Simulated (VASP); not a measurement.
Input:

```yaml
crystal:
  lattice:
    - [1.63143, -2.82572, 0.00000]
    - [1.63143, 2.82572, 0.00000]
    - [0.00000, 0.00000, 5.27014]
  atoms:
    - { symbol: Zn, position: [0.66667, 0.33333, 0.50136] }
    - { symbol: Zn, position: [0.33333, 0.66667, 0.00136] }
    - { symbol: O, position: [0.66667, 0.33333, 0.88064] }
    - { symbol: O, position: [0.33333, 0.66667, 0.38064] }
```

Level of theory: rev-vdW-DF2, VASP's PBE PAW potentials (set 64) (plane waves; VASP 6.6.1). Run with 520 eV cut-off, 9×9×5 Γ-centred mesh, tetrahedra with Blöchl corrections, potentials Zn O.

The cores are frozen, which limits the accuracy of field gradients.

Problem. Give the principal components of the electric field gradient (V/Å²) and the asymmetry η at each nucleus.

Solution. 
```csv
atom,Vxx,Vyy,Vzz,η
Zn1,-2.5,-2.5,5.0,0.00
Zn2,-2.5,-2.5,5.0,0.00
O3,0.6,0.6,-1.3,0.01
O4,0.6,0.6,-1.3,0.01
```

The compound is ZnO in the wurtzite structure. It was relaxed first. Every nucleus lies on a threefold axis, so η is zero by symmetry; the 0.01 at oxygen is numerical noise.
